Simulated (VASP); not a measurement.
Input:

```
CELL_PARAMETERS angstrom
      2.54287    -3.48828     0.00000
      2.54287     3.48828     0.00000
      0.00000     0.00000    13.98741
ATOMIC_POSITIONS crystal
  Hg 0.62189 0.37811 0.83285
  Hg 0.37811 0.62189 0.33285
  Br 0.64376 0.35624 0.45038
  Br 0.35624 0.64376 0.95038
  Br 0.89029 0.10971 0.71677
  Br 0.10971 0.89029 0.21677
```

All values below come from PBE GGA with spin-orbit coupling, VASP's PBE PAW potentials (set 64) (plane waves; VASP). Run with 400 eV cut-off, 5×5×2 Γ-centred mesh, Gaussian smearing of 0.050 eV, potentials Hg Br.

Q: Estimate the energy per atom (σ→0).

A: 
```
Quantity                       Result
---------------------  --------------
energy per atom (σ→0)  -1.729 eV/atom
```

Total energies compare only between runs with the same potentials, cut-off and functional.

The compound is HgBr2 in the sg36 structure. It was relaxed first, which changed the volume by +27 %.
